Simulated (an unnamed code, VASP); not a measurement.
# TiSiSe3S (1T-SiSe2 under 1T-TiSSe, AA'): VASP beside the unnamed code, part 2 of 2

One calculation is typed for both programs; each brings its own data sets. How far apart do they land? Of the first pair: The structure shown is the start of the unnamed-code relaxation below; VASP solves that cell, so the two are compared at the walk's first step.

VASP 6.6.1 and the unnamed code.

So far: The starting structure; the unnamed code: relaxation, PBE with D3(BJ); VASP: single point, PBE with D3(BJ), start cell, pair 1.

## (3) VASP: single point, PBE with D3(BJ), start cell, pair 1 (continued)

Level of this step: PBE with D3(BJ), no spin polarisation; plane waves and PAW (Se, Si, Ti_sv, S) (VASP).

Numbers of over 12 decimals in the logs are rounded to 6 here.

Parts of OUTCAR (step 3):

```text
ion  position               nearest neighbor table
   1  0.667  0.333  0.224-   4 2.21   4 2.21   4 2.21   2 2.71   2 2.71   2 2.71
   2  0.333  0.667  0.269-   4 2.21   4 2.21   4 2.21   1 2.71   1 2.71   1 2.71
   3  0.667  0.333  0.347-   5 2.67   5 2.67   5 2.67
   4  0.000  0.000  0.247-   1 2.21   2 2.21   1 2.21   2 2.21   1 2.21   2 2.21
   5  0.333  0.667  0.390-   6 2.52   6 2.52   6 2.52   3 2.67   3 2.67   3 2.67
   6  0.000  0.000  0.428-   5 2.52   5 2.52   5 2.52

  LATTYP: Found a hexagonal cell.
 ALAT       =     3.4925000000
 C/A-ratio  =    11.4891115247

 Subroutine GETGRP returns: Found  6 space group operations
 (whereof  6 operations were pure point group operations)

The static configuration has the point symmetry C_3v.

 Found     19 irreducible k-points:

   k-points           NKPTS =     19   k-points in BZ     NKDIM =     19   number of bands    NBANDS=     26

   dimension x,y,z NGX =    24 NGY =   24 NGZ =  270
   dimension x,y,z NGXF=    48 NGYF=   48 NGZF=  540

   ENCUT  =  400.0 eV  29.40 Ry    5.42 a.u.   5.70  5.70 65.43*2*pi/ulx,y,z

   NELECT =      40.0000    total number of electrons

 k-points in reciprocal lattice and weights: Automatic mesh
   0.00000000  0.00000000  0.00000000       0.007
   0.08333333  0.00000000  0.00000000       0.042
   0.16666667  0.00000000  0.00000000       0.042
   0.25000000  0.00000000  0.00000000       0.042
   0.33333333  0.00000000  0.00000000       0.042
   0.41666667  0.00000000  0.00000000       0.042
   0.50000000  0.00000000  0.00000000       0.021
   0.08333333  0.08333333  0.00000000       0.042
   0.16666667  0.08333333  0.00000000       0.083
[...]
0.33333333  0.25000000  0.00000000       0.083
   0.33333333  0.33333333  0.00000000       0.014

 dipolmoment           0.000000      0.000000      0.059218 electrons x Angstroem

 average (electrostatic) potential at core
       1 -61.1118       2 -61.0955       3 -60.1254       4 -92.6868       5 -84.0911
       6 -93.3479

 E-fermi :  -2.1811

 k-point     1 :       0.0000    0.0000    0.0000
  band No.  band energies     occupation
    ...
     14      -5.8177      2.00000
     15      -4.1772      2.00000
     16      -4.1772      2.00000
     17      -4.1030      2.00000
     18      -2.9509      2.00000
     19      -1.7560      0.00041
     20      -1.7560      0.00041
     21      -1.6364      0.00004
     22      -1.6364      0.00004
     23      -1.4623      0.00000
    ...

 k-point     2 :       0.0833    0.0000    0.0000
  band No.  band energies     occupation
    ...
     16      -4.1663      2.00000
     17      -3.7232      2.00000
     18      -2.5539      1.99884
     19      -2.4941      1.99619
     20      -2.1674      0.86410
     21      -1.5775      0.00001
     22      -1.2622      0.00000
     23      -1.1456      0.00000
     24      -0.7250      0.00000
     25       0.0847      0.00000
    ...

 k-point     3 :       0.1667    0.0000    0.0000
  band No.  band energies     occupation
    ...
     16      -4.1504      2.00000
     17      -3.7014      2.00000
     18      -3.4337      2.00000
     19      -2.5800      1.99932
     20      -2.2867      1.78409
     21      -1.6942      0.00012
     22      -0.9602      0.00000
     23      -0.9046      0.00000
     24      -0.0810      0.00000
     25       0.2206      0.00000
    ...

 Edisp (eV)   -2.06263

  Total      13.50524    13.50524     7.52334    -0.00000     0.00000    -0.00000
  in kB      51.04892    51.04893    28.43775    -0.00000     0.00000    -0.00000
  external pressure =       43.51 kB  Pullay stress =        0.00 kB

  energy-cutoff  :      400.00
  volume of cell :      423.86
      direct lattice vectors                 reciprocal lattice vectors
     3.492500000  0.000000000  0.000000000     0.286327845  0.165311443  0.000000000
    -1.746250000  3.024594000  0.000000000     0.000000000  0.330622887  0.000000000
     0.000000000  0.000000000 40.125722000     0.000000000  0.000000000  0.024921670

 POSITION                                       TOTAL-FORCE (eV/Angst)
 -----------------------------------------------------------------------------------
      1.74625      1.00820      9.00000         0.000000     -0.000000     -7.109660
     -0.00000      2.01640     10.80805        -0.000000      0.000000      7.072643
      1.74625      1.00820     13.90805        -0.000000     -0.000000      1.360188
      0.00000      0.00000      9.90403         0.000000     -0.000000      0.076530
     -0.00000      2.01640     15.65459         0.000000     -0.000000      0.318804
      0.00000      0.00000     17.16286        -0.000000     -0.000000     -1.718504
 -----------------------------------------------------------------------------------
    total drift:                                0.000000      0.000000     -0.000920

  FREE ENERGIE OF THE ION-ELECTRON SYSTEM (eV)
  ---------------------------------------------------
  free  energy   TOTEN  =       -30.3404103046 eV

  energy  without entropy=      -30.3276137287  energy(sigma->0) =      -30.33401202

 vacuum level on the upper side and lower side of the slab         3.563         2.549

 total charge
# of ion       s       p       d       tot
------------------------------------------
    1        1.476   2.564   0.124   4.163
    2        1.478   2.558   0.125   4.161
    3        1.480   2.295   0.029   3.803
    4        0.712   0.983   0.000   1.694
    5        2.165   6.134   1.744  10.043
    6        1.357   2.321   0.000   3.678
--------------------------------------------------
tot          8.667  16.853   2.022  27.542

[... 3 further parts left out ...]
```

## (4) Comparison

Known differences besides the potentials themselves: the unnamed code cuts the interaction across the vacuum, VASP repeats the sheet with a dipole correction (LDIPOL); the data sets hold 70 valence electrons in the unnamed code (on its default PAW (the set named soft_2) files) and 40 in VASP; the cutoff is 420 eV in the unnamed code and 400 eV in VASP. Total energies have different zeros and are not compared.

Forces (eV/Å; atoms numbered as in POSCAR):

```csv
atom,"unnamed code x, y, z","VASP x, y, z"
Se1,"0.000, 0.000, -7.063","0.000, 0.000, -7.110"
Se2,"0.000, 0.000, 7.026","0.000, 0.000, 7.073"
Se3,"0.000, 0.000, 1.377","0.000, 0.000, 1.360"
Si4,"0.000, 0.000, 0.076","0.000, 0.000, 0.077"
Ti5,"0.000, 0.000, 0.317","0.000, 0.000, 0.319"
S6,"0.000, 0.000, -1.733","0.000, 0.000, -1.719"
```

The forces differ by 16 meV/Å r.m.s., which is 0.7 % of the r.m.s. force of 2.421 eV/Å (both taken over all components). Where the cell holds vacuum, a pressure given here is an average over it and none of the material.

## (5) the unnamed code: relaxation, PBE with D3(BJ)

This run makes the geometry at which the two programs are then compared.

The structure compared here is the end of the unnamed-code relaxation.

This is the run of step 2 again, met here at its other cell.

## (6) VASP: single point, PBE with D3(BJ), relaxed cell, pair 2

The same cell, functional, mesh and smearing now go to VASP, with its own data sets.

The input, INCAR:

```
SYSTEM = TiSiSe3S
PREC = Accurate
ENCUT = 400
EDIFF = 1E-06
NELM = 120
ISMEAR = -1
SIGMA = 0.05
LREAL = .FALSE.
ALGO = Normal
GGA = PE
IVDW = 12
NBANDS = 26
LASPH = .TRUE.
LORBIT = 11
LWAVE = .FALSE.
LCHARG = .FALSE.
ISIF = 2
LDIPOL = .TRUE.
IDIPOL = 3
DIPOL = 0.5 0.5 0.317
LVHAR = .TRUE.
GGA_COMPAT = .FALSE.
NELMDL = -8
KPAR = 2
```

The input, POSCAR:

```
TiSiSe3S
1.0
    3.4534302972      0.0000000000      0.0000000000
   -1.7267151486      2.9907583676      0.0000000000
    0.0000000000      0.0000000000     40.1257224602
Se Si Ti S
3 1 1 1
Direct
    0.6666666667      0.3333333333      0.2058947387
    0.3333333333      0.6666666667      0.2776984924
    0.6666666667      0.3333333333      0.3551201515
    0.0000000000      0.0000000000      0.2418248066
    0.3333333333      0.6666666667      0.3954679302
    0.0000000000      0.0000000000      0.4289458119
```

The input, KPOINTS:

```
Automatic mesh
0
Gamma
12 12 1
0 0 0
```

Potentials, in the order of the species: Se, Si, Ti_sv and S (PBE family, release 64).

Started as:

```bash
mpirun -np 2 vasp_std
```

Log:

```text
[... set-up lines as in an earlier step ...]
 entering main loop
       N       E                     dE             d eps       ncg     rms          rms(c)
DAV:   1     0.293068174748E+03    0.29307E+03   -0.14620E+04  1164   0.971E+02
DAV:   2     0.570286061551E+01   -0.28737E+03   -0.28233E+03  1386   0.248E+02
DAV:   3    -0.335259876861E+02   -0.39229E+02   -0.38909E+02  1482   0.909E+01
DAV:   4    -0.358187897552E+02   -0.22928E+01   -0.22871E+01  1526   0.201E+01
[...]
DAV:  32    -0.324396781934E+02   -0.23555E-05   -0.23765E-07   580   0.313E-03    0.709E-04
DAV:  33    -0.324396802307E+02   -0.20373E-05   -0.11286E-07   564   0.127E-03    0.514E-04
DAV:  34    -0.324396807117E+02   -0.48104E-06   -0.22234E-08   494   0.753E-04
   1 F= -.34445738E+02 E0= -.34442548E+02  d E =-.637913E-02
```

Parts of OUTCAR (step 6):

```text
 Edisp (eV)   -2.00606

  Total      -0.01898    -0.01898     0.02503     0.00000     0.00000     0.00000
  in kB      -0.07339    -0.07339     0.09676     0.00000     0.00000     0.00000
  external pressure =       -0.02 kB  Pullay stress =        0.00 kB

 POSITION                                       TOTAL-FORCE (eV/Angst)
 -----------------------------------------------------------------------------------
      1.72672      0.99692      8.26168        -0.000000      0.000000     -0.024944
     -0.00000      1.99384     11.14285         0.000000     -0.000000      0.023583
      1.72672      0.99692     14.24945        -0.000000      0.000000     -0.022293
      0.00000      0.00000      9.70340        -0.000000      0.000000      0.000968
     -0.00000      1.99384     15.86844         0.000000     -0.000000      0.002691
      0.00000      0.00000     17.21176        -0.000000      0.000000      0.019995
 -----------------------------------------------------------------------------------
    total drift:                                0.000000     -0.000000     -0.000599

  FREE ENERGIE OF THE ION-ELECTRON SYSTEM (eV)
  ---------------------------------------------------
  free  energy   TOTEN  =       -34.4457375218 eV

  energy  without entropy=      -34.4393583878  energy(sigma->0) =      -34.44254795

[... 1 part as in an earlier step ...]

[... 2 further parts left out ...]
[key lines of the parts left out:]
E-fermi :  -2.3149
```

## (7) Side by side

What differs besides the data sets and the points named for the pairs above, as far as they apply: the data sets hold 70 valence electrons in the unnamed code (on its default PAW (the set named soft_2) files) and 40 in VASP. Total energies have different zeros and are not compared.

The largest component of a force difference here is 22 meV/Å. Where the cell holds vacuum, a pressure given here is an average over it and none of the material.

## (8) Outcome

```yaml
r_m_s_force_difference_single_point_pbe_with_d3_bj_start_cell_pair_1: 0.68 % of the r.m.s. force
r_m_s_force_difference_single_point_pbe_with_d3_bj_relaxed_cell_pair_2: 10.0 meV/Å
```

The r.m.s. force difference is 10.0 meV/Å (single point, PBE with D3(BJ), relaxed cell, pair 2), within the 12 meV/Å picked in this series as the mark of a large difference. The data sets hold unlike numbers of valence electrons (70 in the unnamed code and 40 in VASP), so part of the differences may come from the potentials. How closely two codes agree says nothing of how well the functional describes the real material.

[Lines on the potential files, build, host, timing and source positions are cut from VASP's logs without a mark.]

[Logs are printed without paths, hosts, clocks, repeated set-up lines and the standing remarks that a program may print on its own settings, such as how far it seeks lower states.]

[Hosts, paths, dates, database ids (printed as entryN), source tags and the programs' standing remarks are cut or masked in the printed files.]

[VASP runs that did not converge can be left out without a line of their own.]
